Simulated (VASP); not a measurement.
Computed with PBE GGA with D3 dispersion (zero damping), VASP's PBE PAW potentials (set 64) (plane waves; VASP). For the first row: Settings: 520 eV cut-off, 13×13×13 Γ-centred mesh, first-order Methfessel-Paxton smearing of 0.10 eV, potentials Al Fe.

```
system            energy (eV/atom)
----------------  ----------------
FeAl (CsCl type)           -6.6072
Al (fcc)                   -3.9164
Fe (bcc)                   -8.5569
```

FeAl was run with no magnetic moments set, though PBE favours a weak ferromagnet there; bcc Fe was run ferromagnetic. The references are the elements' solids at the same level; no temperature or zero-point terms are added.

**Question.** What is the formation energy per atom of FeAl?

**Answer.** The references average (1×(-3.9164) + 1×(-8.5569))/2 = -6.2367 eV, so the formation energy is -6.6072 − (-6.2367) = -0.371 eV/atom.
